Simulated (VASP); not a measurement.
Level of theory: LDA (Ceperley-Alder, Perdew-Zunger) + U (Dudarev), VASP's LDA PAW potentials (set 64) (plane waves; VASP 6.6.1).

VASP input:

### POSCAR
```
MnF2
1.0
  4.8730600000   0.0000000000   0.0000000000
  0.0000000000   4.8730600000   0.0000000000
  0.0000000000   0.0000000000   3.3104300000
Mn F
2 4
direct
  0.4974010000   0.4980390000   0.5049580000
  0.0001680000  -0.0053440000  -0.0094620000
  0.6985590000   0.6974220000  -0.0004720000
  0.3011810000   0.3089150000  -0.0008290000
  0.8080540000   0.1919810000   0.4967360000
  0.1946360000   0.8089870000   0.5090680000
```

### KPOINTS
```
Regular mesh
0
gamma
  3 3 5
```

INCAR:
```
ALGO = Normal
EDIFF = 1E-6
ENCUT = 400
ISIF = 2
ISMEAR = 0
ISPIN = 2
LASPH = .True.
LCHARG = .False.
LDAU = .True.
LDAUJ = 0 0
LDAUL = 2 -1
LDAUTYPE = 2
LDAUU = 3.9 0
LMAXMIX = 4
LORBIT = 11
LREAL = .False.
LWAVE = .False.
NELM = 100
PREC = Accurate
SIGMA = 0.05
SYSTEM = MnF2
```

POTCAR, in this order: Mn_pv F (LDA.64 set). Program: vasp_std. The INCAR's line for the spin-polarised start is left out here.

What VASP printed:

File OSZICAR:
```
       N       E                     dE             d eps       ncg     rms          rms(c)
DAV:   1     0.614777024395E+03    0.61478E+03   -0.26457E+04  3364   0.141E+03
DAV:   2     0.160051872627E+02   -0.59877E+03   -0.56310E+03  3556   0.448E+02
DAV:   3    -0.389501177426E+02   -0.54955E+02   -0.54406E+02  3624   0.150E+02
DAV:   4    -0.398714220247E+02   -0.92130E+00   -0.91947E+00  3608   0.215E+01
DAV:   5    -0.398829634455E+02   -0.11541E-01   -0.11541E-01  3520   0.249E+00    0.220E+01
DAV:   6    -0.391362340780E+02    0.74673E+00   -0.20687E+01  3704   0.343E+01    0.173E+01
DAV:   7    -0.399688948289E+02   -0.83266E+00   -0.17584E+00  3480   0.124E+01    0.110E+01
DAV:   8    -0.396633181230E+02    0.30558E+00   -0.30672E-01  3556   0.549E+00    0.702E+00
DAV:   9    -0.401333805645E+02   -0.47006E+00   -0.79668E-02  3668   0.339E+00    0.966E-01
DAV:  10    -0.401306922995E+02    0.26883E-02   -0.16304E-02  3596   0.965E-01    0.323E-01
DAV:  11    -0.401306150457E+02    0.77254E-04   -0.35017E-03  3616   0.360E-01    0.927E-02
DAV:  12    -0.401306576337E+02   -0.42588E-04   -0.12568E-04  3540   0.861E-02    0.564E-02
DAV:  13    -0.401306643307E+02   -0.66970E-05   -0.13628E-05  3272   0.282E-02    0.297E-02
DAV:  14    -0.401306646733E+02   -0.34256E-06   -0.10114E-05  3404   0.184E-02    0.923E-03
DAV:  15    -0.401306648760E+02   -0.20270E-06   -0.76434E-07  1988   0.919E-03
   1 F= -.40130665E+02 E0= -.40130665E+02  d E =-.112944E-16  mag=    10.0000
```

OUTCAR:
```
------------------------ aborting loop because EDIFF is reached ----------------------------------------
  FORCE on cell =-STRESS in cart. coord.  units (eV):
  Direction    XX          YY          ZZ          XY          YZ          ZX
  --------------------------------------------------------------------------------------
  Total       -6.6364342     -6.6433219     -7.0437087      0.0947723      0.0872382     -0.1451413
  in kB     -135.2562839   -135.3966604   -143.5568913      1.9315416      1.7779906     -2.9581054
  external PRESSURE =    -138.0699452 kB  Pullay stress =       0.0000000 kB
  volume of cell :       78.61
      direct lattice vectors                 reciprocal lattice vectors
     4.873060000  0.000000000  0.000000000     0.205209868  0.000000000  0.000000000
     0.000000000  4.873060000  0.000000000     0.000000000  0.205209868  0.000000000
     0.000000000  0.000000000  3.310430000     0.000000000  0.000000000  0.302075561
 POSITION                                       TOTAL-FORCE (eV/Angst)
 -----------------------------------------------------------------------------------
      2.42386      2.42697      1.67163         0.145051      0.019320     -0.122240
      0.00082      4.84702      3.27911         0.010700      0.273328      0.322274
      3.40412      3.39858      3.30887        -0.270563     -0.265765      0.056102
      1.46767      1.50536      3.30769         0.066609      0.022187      0.074169
      3.93770      0.93553      1.64441        -0.135811      0.119905     -0.068747
      0.94847      3.94224      1.68523         0.184014     -0.168976     -0.261558
 -----------------------------------------------------------------------------------
    total drift:                               -0.001077     -0.000877      0.002640
  FREE ENERGIE OF THE ION-ELECTRON SYSTEM (eV)
  ---------------------------------------------------
  free  energy   TOTEN  =       -40.1306648760 eV

  energy  without entropy=      -40.1306648760  energy(sigma->0) =      -40.13066488

 total charge

# of ion       s       p       d       tot
------------------------------------------
    1        0.169   6.148   4.944  11.262
    2        0.175   6.159   4.959  11.292
    3        1.758   4.368   0.000   6.126
    4        1.758   4.368   0.000   6.126
    5        1.758   4.367   0.000   6.124
    6        1.758   4.372   0.000   6.130
--------------------------------------------------
tot          7.376  29.781   9.903  47.060

 magnetization (x)

# of ion       s       p       d       tot
------------------------------------------
    1        0.020   0.017   4.622   4.660
    2        0.020   0.018   4.615   4.653
    3        0.007   0.056   0.000   0.063
    4        0.007   0.056   0.000   0.063
    5        0.007   0.056   0.000   0.062
    6        0.007   0.057   0.000   0.064
--------------------------------------------------
tot          0.066   0.261   9.238   9.565
```
(Selected blocks of OUTCAR.)

At this cut-off the stress carries a Pulay error, which pulls relaxed volumes low. The run has a spin-polarised start. Other spin orders were not tried in this run.

The structure comes from a computed database's MnF2 entry; how it stands against other phases isn't given here. The cell was not relaxed at this level, atoms are displaced from their ideal sites. The k-mesh is coarse (spacing up to 0.43 per Å, 2π included), so the numbers may not be converged in it.
